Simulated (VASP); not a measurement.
Crystal: HfTeSe.

```
CELL_PARAMETERS angstrom
3.52572 0.00000 0.00000
0.00000 3.52572 0.00000
0.00000 0.00000 6.72122
ATOMIC_POSITIONS crystal
Hf 0.00000 0.00000 0.00000
Te 0.50000 0.50000 0.50000
Se 0.50000 0.50000 0.00000
```

The cell was built by a generator and needn't be a form met in nature.

- Program: VASP 6.6.1
- Task: relaxation of cell and atoms
- Functional: PBE
- Potentials or basis: VASP PAW PBE potentials, release 64 (Hf_pv, Te, Se)
- Cutoff: 520 eV
- k mesh: 4 × 4 × 3
- Occupations: gaussian, width 0.15 eV
- Spin: no spin polarisation

At the start: pressure 5.4 GPa; volume 27.85 Å³/atom.

Task: How do energy, volume and symmetry change on relaxing?

Result: Over 6 steps the energy falls by 39.8 meV/atom and the volume is 28.84 Å³/atom (+3.6 %); space group P4/mmm (No. 123, to 0.05 Å).

Step by step:
```csv
step,energy change (eV),largest force (eV/Å),pressure (GPa),volume (Å³)
1,0.0000,0.0000,5.42,83.55
2,0.0778,0.0000,-5.61,95.31
3,-0.1155,0.0000,-0.39,88.23
4,-0.1156,0.0000,-0.13,88.05
5,-0.1169,0.0000,-0.07,87.67
6,-0.1195,0.0000,0.14,86.52
```

Final structure:
```cif
data_structure
_symmetry_space_group_name_H-M 'P 1'
_symmetry_Int_Tables_number 1
_cell_length_a 3.6230
_cell_length_b 3.6230
_cell_length_c 6.5919
_cell_angle_alpha 90.000
_cell_angle_beta 90.000
_cell_angle_gamma 90.000
_cell_volume 86.52
loop_
_atom_site_label
_atom_site_type_symbol
_atom_site_fract_x
_atom_site_fract_y
_atom_site_fract_z
_atom_site_occupancy
Hf1 Hf 0.00000 0.00000 0.00000 1
Te1 Te 0.50000 0.50000 0.50000 1
Se1 Se 0.50000 0.50000 0.00000 1
```

Caveat: the k mesh is coarse (spacing up to 0.45 Å⁻¹), so the values aren't converged; this functional lacks dispersion, which binds the layers, so the pressure and a relaxed spacing across them are unreliable.

The PBE cell relaxation behind this (3 atoms in its input) needed 18 s on one MPI rank of Intel Xeon 6975P-C (Granite Rapids). Launch command: `mpirun -np 1 vasp_std > vasp.out`. The host was shared with other jobs.
